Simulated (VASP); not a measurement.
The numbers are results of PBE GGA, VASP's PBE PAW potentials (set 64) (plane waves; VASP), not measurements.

VASP ran on this input.

INCAR:
```
# general
SYSTEM  = MgSe
PREC    = Accurate
ENCUT   = 400   # plane-wave cut-off (eV)
LREAL   = .False.
LASPH   = .True.

# electronic loop
EDIFF   = 1E-6   # SCF stop (eV)
NELM    = 100   # most electronic steps
ALGO    = Normal   # blocked Davidson
LMAXMIX = 4   # l cut-off of mixed one-centre charges

# smearing
ISMEAR  = 0
SIGMA   = 0.05   # width (eV)

# functional
GGA     = PE

# ions
IBRION  = 2
NSW     = 60   # most ionic steps
ISIF    = 3   # ions, shape and volume
EDIFFG  = -0.01   # ionic stop

# output
LWAVE   = .False.
LCHARG  = .False.
```

File KPOINTS:
```
Automatic mesh
0
Gamma
8 8 8
0 0 0
```

File POSCAR:
```
MgSe
1
    0.0000000000     2.7518329873     2.7518329873
    2.7518329873    -0.0000000000     2.7518329873
    2.7518329873     2.7518329873     0.0000000000
Mg Se
1 1
Direct
  0.0000000000   0.0000000000   0.0000000000
  0.5000000000   0.5000000000   0.5000000000
```

POTCAR, in this order: Mg Se (PBE.64 set). Program: vasp_std.

Output of the run:

**OSZICAR**
```
       N       E                     dE             d eps       ncg     rms          rms(c)
DAV:   1     0.183356078718E+02    0.18336E+02   -0.31870E+03   488   0.647E+02
DAV:   2    -0.704527943874E+01   -0.25381E+02   -0.24151E+02   592   0.901E+01
DAV:   3    -0.779961708904E+01   -0.75434E+00   -0.75434E+00   616   0.213E+01
DAV:   4    -0.780119509521E+01   -0.15780E-02   -0.15780E-02   672   0.108E+00
DAV:   5    -0.780119727771E+01   -0.21825E-05   -0.21825E-05   608   0.329E-02    0.295E+00
DAV:   6    -0.753462807294E+01    0.26657E+00   -0.56962E-01   512   0.351E+00    0.187E+00
DAV:   7    -0.749086274395E+01    0.43765E-01   -0.23369E-01   600   0.240E+00    0.935E-01
DAV:   8    -0.749028368867E+01    0.57906E-03   -0.95182E-03   536   0.707E-01    0.208E-01
DAV:   9    -0.749024823189E+01    0.35457E-04   -0.12738E-04   640   0.837E-02    0.125E-01
DAV:  10    -0.749026856712E+01   -0.20335E-04   -0.17296E-04   560   0.733E-02    0.272E-02
DAV:  11    -0.749026307736E+01    0.54898E-05   -0.23083E-05   536   0.236E-02    0.103E-02
DAV:  12    -0.749026319168E+01   -0.11433E-06   -0.20907E-06   424   0.852E-03
   1 F= -.74902632E+01 E0= -.74902632E+01  d E =-.749026E+01
```

OUTCAR:
```
------------------------ aborting loop because EDIFF is reached ----------------------------------------
  FORCE on cell =-STRESS in cart. coord.  units (eV):
  Direction    XX          YY          ZZ          XY          YZ          ZX
  --------------------------------------------------------------------------------------
  Total        0.0037469      0.0037469      0.0037469      0.0000000      0.0000000      0.0000000
  in kB        0.1440403      0.1440403      0.1440403      0.0000000      0.0000000      0.0000000
  external PRESSURE =       0.1440403 kB  Pullay stress =       0.0000000 kB
  volume of cell :       41.68
      direct lattice vectors                 reciprocal lattice vectors
     0.000000000  2.751832987  2.751832987    -0.181697073  0.181697073  0.181697073
     2.751832987  0.000000000  2.751832987     0.181697073 -0.181697073  0.181697073
     2.751832987  2.751832987  0.000000000     0.181697073  0.181697073 -0.181697073
 POSITION                                       TOTAL-FORCE (eV/Angst)
 -----------------------------------------------------------------------------------
      0.00000      0.00000      0.00000        -0.000000      0.000000      0.000000
      2.75183      2.75183      2.75183         0.000000     -0.000000     -0.000000
 -----------------------------------------------------------------------------------
    total drift:                                0.000000      0.000000      0.000000
  FREE ENERGIE OF THE ION-ELECTRON SYSTEM (eV)
  ---------------------------------------------------
  free  energy   TOTEN  =        -7.4902631917 eV

  energy  without entropy=       -7.4902631917  energy(sigma->0) =       -7.49026319

 reached required accuracy - stopping structural energy minimisation
```
(Selected blocks of OUTCAR.)

The compound is MgSe in the rock salt structure. It was relaxed first. The start is the result of an earlier pass.
